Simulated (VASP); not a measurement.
# PaRuC2 (Amm2) in VASP: single point with PBEsol

Aim: the single point of PaRuC2 with PBEsol.

Everything below comes from runs of VASP 6.6.1. Logs are shortened: lines on timing, memory, paths and dates and some standing lists are left out, and cuts for length are marked.

### 1 The cell of the first run

Symmetry: Amm2, No. 38, orthorhombic system. The conventional cell has a = 3.459 Å, b = 4.803 Å, c = 6.261 Å, α = 90.00°, β = 90.00°, γ = 90.00°. Within 3.6 Å of Pa (site symmetry mm2) lie 8 C at 2.70 Å and 6 Ru at 2.91 to 3.06 Å and 2 Pa at 3.46 Å. Within 2.7 Å of Ru (site symmetry mm2) lie 4 C at 2.05 to 2.10 Å. C (site symmetry m) has 1 C at 1.41 Å within 1.9 Å.

### 2 Single point, PBEsol, collinear spin (13.00 Å³/atom)

Input file INCAR:

```
SYSTEM = PaRuC2
ALGO     = Normal         ! electronic algorithm
EDIFF    = 1E-6           ! SCF threshold, eV
ENCUT    = 700            ! plane-wave cutoff, eV
GGA      = PS             ! functional
GGA_COMPAT= .FALSE.      
ISIF     = 2              ! what is computed and relaxed
ISMEAR   = 0              ! smearing method
ISPIN    = 2              ! spin polarisation
LASPH    = .TRUE.         ! aspherical terms in the spheres
LCHARG   = .FALSE.        ! write CHGCAR
LMAXMIX  = 6              ! l up to which the mixer works
LORBIT   = 11             ! projections on sites
LREAL    = .FALSE.        ! projectors in reciprocal space
LWAVE    = .FALSE.        ! write WAVECAR
MAGMOM   = 0.05 0 0 0     ! initial moments
NBANDS   = 30             ! bands
NELM     = 200            ! most SCF steps
PREC     = Accurate       ! precision mode
SIGMA    = 0.05           ! smearing width, eV
```

Input file KPOINTS:

```
k-points
0
G
  6 6 6
  0 0 0
```

Input file POSCAR:

```
PaRuC2
1.0
    3.4585127185      0.0000000000      0.0000000000
    0.0000000000      2.4016088188      3.1304260081
    0.0000000000     -2.4016088188      3.1304260081
Pa Ru C
1 1 2
Direct
    0.0000000000      0.0123793586      0.0123793586
    0.5000000000      0.3866174427      0.3866174427
    0.5000000000      0.5549142943      0.8488889043
    0.5000000000      0.8488889043      0.5549142943
```

Potentials or basis: VASP PAW PBE potentials, release 64 (Pa, Ru_sv, C).

Launch:

```
$ cat potpaw_PBE.64/Pa/POTCAR potpaw_PBE.64/Ru_sv/POTCAR potpaw_PBE.64/C/POTCAR > POTCAR
$ mpirun -np 1 vasp_std > vasp.out
```

OUTCAR:

```text
SYSTEM = PaRuC2
   EDIFF = 1E-6
   ENCUT = 700
   GGA = PS
   ISIF = 2
   ISMEAR = 0
   ISPIN = 2
   LASPH = .TRUE.
   LORBIT = 11
   LREAL = .FALSE.
   NELM = 200
   PREC = Accurate

 ion  position               nearest neighbor table
   1  0.000  0.012  0.012-   3 2.70   4 2.70   3 2.70   4 2.70   3 2.70   4 2.70   3 2.70   4 2.70
                             2 2.91   2 2.91   2 3.06   2 3.06   2 3.06   2 3.06
   2  0.500  0.387  0.387-   3 2.05   4 2.05   3 2.10   4 2.10   1 2.91   1 2.91   1 3.06   1 3.06
                             1 3.06   1 3.06
   3  0.500  0.555  0.849-   4 1.41   2 2.05   2 2.10   1 2.70   1 2.70   1 2.70   1 2.70
   4  0.500  0.849  0.555-   3 1.41   2 2.05   2 2.10   1 2.70   1 2.70   1 2.70   1 2.70

  LATTYP: Found a base centered orthorhombic cell.
 ALAT       =     4.8032176376
 B/A-ratio  =     1.3034704002
 C/A-ratio  =     0.7200408100

  Lattice vectors:

 A1 = (   0.0000000000,   2.4016088188,  -3.1304260081)
 A2 = (   0.0000000000,   2.4016088188,   3.1304260081)
 A3 = (   3.4585127185,   0.0000000000,   0.0000000000)

Analysis of symmetry for initial positions (statically):
=====================================================================
 Subroutine PRICEL returns:
 Original cell was already a primitive cell.

 Routine SETGRP: Setting up the symmetry group for a
 base centered orthorhombic supercell.

 Subroutine GETGRP returns: Found  4 space group operations
 (whereof  4 operations were pure point group operations)
 out of a pool of  8 trial point group operations.

The static configuration has the point symmetry C_2v.

Analysis of symmetry for dynamics (positions and initial velocities):
=====================================================================
 Subroutine PRICEL returns:
 Original cell was already a primitive cell.

 Routine SETGRP: Setting up the symmetry group for a
 base centered orthorhombic supercell.

 Subroutine GETGRP returns: Found  4 space group operations
 (whereof  4 operations were pure point group operations)
 out of a pool of  8 trial point group operations.

The dynamic configuration has the point symmetry C_2v.

Analysis of structural, dynamic, and magnetic symmetry:
=====================================================================
 Subroutine PRICEL returns:
 Original cell was already a primitive cell.

 Routine SETGRP: Setting up the symmetry group for a
 base centered orthorhombic supercell.

 Subroutine GETGRP returns: Found  4 space group operations
 (whereof  4 operations were pure point group operations)
 out of a pool of  8 trial point group operations.

The overall configuration has the point symmetry C_2v.

 Subroutine INISYM returns: Found  4 space group operations
 (whereof  4 operations are pure point group operations),
 and found     1 'primitive' translations

----------------------------------------------------------------------------------------

                                     Primitive cell

  volume of cell :      52.0026

  direct lattice vectors                    reciprocal lattice vectors
     3.458512719  0.000000000  0.000000000     0.289141629  0.000000000  0.000000000
     0.000000000  2.401608819  3.130426008     0.000000000  0.208193772  0.159722670
     0.000000000 -2.401608819  3.130426008     0.000000000 -0.208193772  0.159722670

  length of vectors
     3.458512719  3.945540763  3.945540763     0.289141629  0.262404227  0.262404227

  position of ions in fractional coordinates (direct lattice)
     0.000000000  0.012379359  0.012379359
     0.500000000  0.386617443  0.386617443
     0.500000000  0.554914294  0.848888904
     0.500000000  0.848888904  0.554914294

  ion indices of the primitive-cell ions
   primitive index   ion index
                 1           1
                 2           2
                 3           3
                 4           4

----------------------------------------------------------------------------------------

 KPOINTS: k-points

Automatic generation of k-mesh.
 Grid dimensions read from file:
 generate k-points for:    6    6    6

 Generating k-lattice:

  Cartesian coordinates                     Fractional coordinates (reciprocal lattice)
     0.048190271  0.000000000  0.000000000     0.166666667  0.000000000  0.000000000
     0.000000000  0.034698962  0.026620445     0.000000000  0.166666667  0.000000000
     0.000000000 -0.034698962  0.026620445     0.000000000  0.000000000  0.166666667

  Length of vectors
     0.048190271  0.043734038  0.043734038

  Shift w.r.t. Gamma in fractional coordinates (k-lattice)
     0.000000000  0.000000000  0.000000000

 Subroutine IBZKPT returns following result:
 ===========================================

 Found     52 irreducible k-points:

 Following reciprocal coordinates:
            Coordinates               Weight
  0.000000  0.000000  0.000000      1.000000
  0.166667  0.000000  0.000000      2.000000
  0.333333  0.000000  0.000000      2.000000
  0.500000  0.000000  0.000000      1.000000
  0.000000  0.166667  0.000000      4.000000
  0.166667  0.166667  0.000000      8.000000
[... 16 lines left out ...]
  0.333333  0.333333  0.166667      8.000000
  0.500000  0.333333  0.166667      4.000000
 [... further k-points ...]
   k-points           NKPTS =     52   k-points in BZ     NKDIM =     52   number of bands    NBANDS=     30
   number of dos      NEDOS =    301   number of ions     NIONS =      4
   total plane-waves  NPLWV =  38880
   dimension x,y,z NGX =    30 NGY =   36 NGZ =   36
   dimension x,y,z NGXF=    60 NGYF=   72 NGZF=   72
   ions per type =               1   1   2
   NGX,Y,Z   is equivalent  to a cutoff of  14.42, 15.17, 15.17 a.u.
   NGXF,Y,Z  is equivalent  to a cutoff of  28.84, 30.34, 30.34 a.u.
 SYSTEM =  PaRuC2
   PREC   = accura    normal or accurate (medium, high low for compatibility)
   ISTART =      0    job   : 0-new  1-cont  2-samecut
   ICHARG =      2    charge: 1-file 2-atom 10-const
   ISPIN  =      2    spin polarized calculation?
   LNONCOLLINEAR =      F non collinear calculations
   LSORBIT =      F    spin-orbit coupling
   LASPH  =      T    aspherical Exc in radial PAW
   ENCUT  =  700.0 eV  51.45 Ry    7.17 a.u.   7.46  8.51  8.51*2*pi/ulx,y,z
   NELM   =    200;   NELMIN=  2; NELMDL= -5     # of ELM steps
   EDIFF  = 0.1E-05   stopping-criterion for ELM
   LREAL  =      F    real-space projection
[... 7 lines left out ...]
   TEBEG  =    0.0;   TEEND  =   0.0 temperature during run
   PSTRESS=    0.0 pullay stress
   NELECT =      37.0000    total number of electrons
   NUPDOWN=      -1.0000    fix difference up-down
   EMIN   =  10.00;   EMAX   =-10.00  energy-range for DOS
   EFERMI =   0.00;   METHOD = LEGACY
   ISMEAR =     0;   SIGMA  =   0.05  broadening in eV -4-tet -1-fermi 0-gaus
   EFERMI_NEDOS =   21; number of points for ismear=-14 and -15
   IALGO  =     38    algorithm
   IMIX   =      4    mixing-type and parameters
     AMIX     =   0.40;   BMIX     =  1.00
     AMIX_MAG =   1.60;   BMIX_MAG =  1.00
  volume/ion in A,a.u.               =      13.00        87.73
  Fermi-wavevector in a.u.,A,eV,Ry     =   1.461505  2.761844 29.062011  2.135998
  Thomas-Fermi vector in A             =   2.577829
   LORBIT       =     11    0 simple, 1 ext, 2 COOP (PROOUT), +10 PAW based schemes
   GGA     = PS    functional components
   LHFCALC =     F    Hartree Fock is set to
   AEXX    =    0.0000 exact exchange contribution
   IVDW    =     0    specifies the selected vdW correction
   LEPSILON=     F    determine dielectric tensor
   LRPA    =     F    only Hartree local field effects (RPA)
 spin polarized calculation
 Gauss-broadening in eV      SIGMA  =   0.05
  energy-cutoff  :      700.00
  volume of cell :       52.00
 maximum number of plane-waves:      2206
 NGX is ok and might be reduce to    30
   NGX = 15   NGY = 17   NGZ = 17

 number of electron      37.0000000 magnetization      -0.0003702

 number of electron      37.0000000 magnetization       0.0001575

 Free energy of the ion-electron system (eV)
  ---------------------------------------------------
  ext. energy  EPLUGINS =         0.00000000
  ---------------------------------------------------
  free energy    TOTEN  =       -40.40924593 eV

  energy without entropy =      -40.40455661  energy(sigma->0) =      -40.40690127

 E-fermi :  12.3240     XC(G=0): -12.8525

 val. band max:       12.3088094650   @ k =   0.3333   0.3333   0.1667
 cond. band min:      12.3325017857   @ k =   0.0000   0.3333   0.1667
 fundamental gap:      0.0236923207
 Fermi energy:        12.3239992888

 spin component 1

 k-point     1 :       0.0000    0.0000    0.0000
  band No.  band energies     occupation
      1     -60.4727      1.00000
      2     -30.7351      1.00000
      3     -30.6998      1.00000
      4     -30.2748      1.00000
      5     -29.8578      1.00000
      6      -6.3402      1.00000
[... 781 lines left out ...]
     29      18.1984      0.00000
     30      18.3975      0.00000

 [... further k-points ...]

 spin component 2

 k-point     1 :       0.0000    0.0000    0.0000
  band No.  band energies     occupation
      1     -60.4728      1.00000
      2     -30.7351      1.00000
      3     -30.6998      1.00000
      4     -30.2749      1.00000
      5     -29.8579      1.00000
      6      -6.3401      1.00000
[... 781 lines left out ...]
     29      18.1984      0.00000
     30      18.3975      0.00000

 [... further k-points ...]

------------------------ aborting loop because EDIFF is reached ----------------------------------------

  FORCE on cell =-STRESS in cart. coord.  units (eV):
  Direction    XX          YY          ZZ          XY          YZ          ZX
  --------------------------------------------------------------------------------------
  -------------------------------------------------------------------------------------
  Total       -0.1067117     -0.0156300     -0.0313122      0.0000000      0.0000000      0.0000000
  in kB       -3.2877409     -0.4815533     -0.9647166      0.0000000      0.0000000      0.0000000
  external PRESSURE =      -1.5780036 kB  Pullay stress =       0.0000000 kB

 VOLUME and BASIS-vectors are now :
 -----------------------------------------------------------------------------
  energy-cutoff  :      700.00
  volume of cell :       52.00
      direct lattice vectors                 reciprocal lattice vectors
     3.458512719  0.000000000  0.000000000     0.289141629  0.000000000  0.000000000
     0.000000000  2.401608819  3.130426008     0.000000000  0.208193772  0.159722670
     0.000000000 -2.401608819  3.130426008     0.000000000 -0.208193772  0.159722670

 POSITION                                       TOTAL-FORCE (eV/Angst)
 -----------------------------------------------------------------------------------
      0.00000      0.00000      0.07751         0.000000     -0.000000      0.010747
      1.72926      0.00000      2.42055         0.000000     -0.000000      0.015881
      1.72926     -0.70601      4.39450         0.000000     -0.070309     -0.013314
      1.72926      0.70601      4.39450         0.000000      0.070309     -0.013314
 -----------------------------------------------------------------------------------
    total drift:                                0.000000      0.000000      0.000736

  FREE ENERGIE OF THE ION-ELECTRON SYSTEM (eV)
  ---------------------------------------------------
  free  energy   TOTEN  =       -40.4092459262 eV

  energy  without entropy=      -40.4045566078  energy(sigma->0) =      -40.40690127

 total charge

# of ion       s       p       d       f       tot
--------------------------------------------------
    1        2.159   5.973   1.292   1.362  10.786
    2        2.220   6.134   5.438   0.000  13.792
    3        0.861   1.578   0.000   0.000   2.438
    4        0.861   1.578   0.000   0.000   2.438
--------------------------------------------------
tot          6.100  15.263   6.730   1.362  29.454

 magnetization (x)

# of ion       s       p       d       f       tot
--------------------------------------------------
    1       -0.000  -0.000  -0.000  -0.000  -0.000
    2        0.000  -0.000  -0.000   0.000   0.000
    3        0.000   0.000   0.000   0.000   0.000
    4        0.000   0.000   0.000   0.000   0.000
--------------------------------------------------
tot         -0.000   0.000  -0.000  -0.000  -0.000
```

Run time: 4.7 min. Hardware: 1 thread of Intel Xeon Platinum 8375C at 2.90GHz (Ice Lake), shared host; peak memory 0.38 GiB.

Results:

```
Free energy                                           : -40.4092 eV
Pressure                                              : -0.2 GPa
Largest force                                         : 0.072 eV/Å
Net moment                                            : 0.00 μB per cell
Valence electrons inside the program's atomic spheres : Pa 10.79; Ru 13.79; C 2.44
```

Forces on the atoms (eV/Å):
```
Pa   0.000  0.000  0.011
Ru   0.000  0.000  0.016
C    0.000 -0.070 -0.013
C    0.000  0.070 -0.013
```

Levels at points of the mesh, in eV from the Fermi level:
Spin up:
| k point | band 14 | band 15 | band 16 | band 17 | band 18 | band 19 | band 20 | band 21 | band 22 | band 23 |
| --- | --- | --- | --- | --- | --- | --- | --- | --- | --- | --- |
| (0.00, 0.00, 0.00) | -3.71 | -2.72 | -2.15 | -2.07 | -0.58 | -0.11 | -0.05 | 0.93 | 1.16 | 1.30 |
| (0.50, 0.00, 0.00) | -4.29 | -3.09 | -3.01 | -0.76 | -0.62 | -0.20 | 0.16 | 1.15 | 1.34 | 1.40 |
| (0.00, 0.50, 0.00) | -3.95 | -3.23 | -2.57 | -1.55 | -0.95 | 0.19 | 0.43 | 0.62 | 1.05 | 1.31 |
| (0.50, 0.50, 0.00) | -3.92 | -3.04 | -1.74 | -1.44 | -0.36 | -0.32 | 0.40 | 0.62 | 1.19 | 1.34 |
| (0.00, 0.50, 0.50) | -3.79 | -3.77 | -3.68 | -1.95 | -0.35 | 0.65 | 0.69 | 1.05 | 1.09 | 1.18 |
| (0.50, 0.50, 0.50) | -3.50 | -2.85 | -1.60 | -1.21 | -0.28 | 0.08 | 0.17 | 0.53 | 0.54 | 1.15 |
Spin down:
| k point | band 14 | band 15 | band 16 | band 17 | band 18 | band 19 | band 20 | band 21 | band 22 | band 23 |
| --- | --- | --- | --- | --- | --- | --- | --- | --- | --- | --- |
| (0.00, 0.00, 0.00) | -3.71 | -2.72 | -2.15 | -2.07 | -0.58 | -0.11 | -0.05 | 0.93 | 1.16 | 1.30 |
| (0.50, 0.00, 0.00) | -4.29 | -3.09 | -3.01 | -0.76 | -0.62 | -0.20 | 0.16 | 1.15 | 1.34 | 1.40 |
| (0.00, 0.50, 0.00) | -3.95 | -3.23 | -2.57 | -1.55 | -0.95 | 0.19 | 0.43 | 0.62 | 1.05 | 1.31 |
| (0.50, 0.50, 0.00) | -3.92 | -3.04 | -1.74 | -1.44 | -0.36 | -0.32 | 0.40 | 0.62 | 1.19 | 1.34 |
| (0.00, 0.50, 0.50) | -3.79 | -3.77 | -3.68 | -1.95 | -0.35 | 0.65 | 0.69 | 1.05 | 1.09 | 1.18 |
| (0.50, 0.50, 0.50) | -3.50 | -2.85 | -1.60 | -1.21 | -0.28 | 0.08 | 0.17 | 0.53 | 0.54 | 1.15 |

Caveat: the PAW data sets were made with another functional, which shifts forces and pressure a little; spin-orbit coupling is left out, which moves the levels of the heavy elements.
